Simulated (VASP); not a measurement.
Computed with PBE GGA, VASP's PBE PAW potentials (set 64) (plane waves; VASP 6.6.1).

VASP ran on this input.

INCAR:
```
SYSTEM = TaC
PREC = Accurate
ENCUT = 520
EDIFF = 1E-6
NELM = 100
ALGO = Normal
LREAL = .FALSE.
LASPH = .TRUE.
ISMEAR = 0
SIGMA = 0.2
GGA = PE
LMAXMIX = 6
LWAVE = .FALSE.
LCHARG = .FALSE.
ISIF = 2
```

KPOINTS:
```
Automatic mesh
0
Gamma
13 13 13
0 0 0
```

File POSCAR:
```
TaC
2.230
  0.0000000000   1.0000000000   1.0000000000
  1.0000000000   0.0000000000   1.0000000000
  1.0000000000   1.0000000000   0.0000000000
Ta C
1 1
direct
  0.0000000000   0.0000000000   0.0000000000
  0.5000000000   0.5000000000   0.5000000000
```

POTCAR, in this order: Ta_pv C (PBE.64 set). Program: vasp_std.

Unless said otherwise, spin-orbit coupling is left out, though it shifts the bands of the heavy elements here.

### Question
Estimate the energy per atom (σ→0), pressure, band gap (on the k-mesh).

### Answer

```yaml
energy per atom (σ→0): -11.102 eV/atom
band gap (on the k-mesh): none (metal, semimetal or under 0.01 eV)
pressure: 4.16 GPa
```

OSZICAR:
```
...
DAV:   7    -0.222337719334E+02    0.53962E-01   -0.32803E-01  2043   0.522E+00    0.587E+00
DAV:   8    -0.222096420174E+02    0.24130E-01   -0.68684E-02  1991   0.252E+00    0.403E-01
DAV:   9    -0.222083364532E+02    0.13056E-02   -0.11565E-02  2091   0.702E-01    0.198E-01
DAV:  10    -0.222080862351E+02    0.25022E-03   -0.17021E-03  2084   0.383E-01    0.280E-02
DAV:  11    -0.222080779451E+02    0.82900E-05   -0.50134E-05  2164   0.806E-02    0.184E-02
DAV:  12    -0.222080752933E+02    0.26518E-05   -0.79307E-06  2125   0.294E-02    0.831E-03
DAV:  13    -0.222080750096E+02    0.28367E-06   -0.31009E-07   996   0.700E-03
   1 F= -.22208075E+02 E0= -.22203627E+02  d E =-.889553E-02
```

The compound is TaC in the rock salt structure. The cell was not relaxed at this level. The run is one of a series of settings (ISMEAR = 0, SIGMA = 0.2 against the base run), some of them coarse on purpose. The electron count is odd and the run is not spin-polarised, which forces a metal.
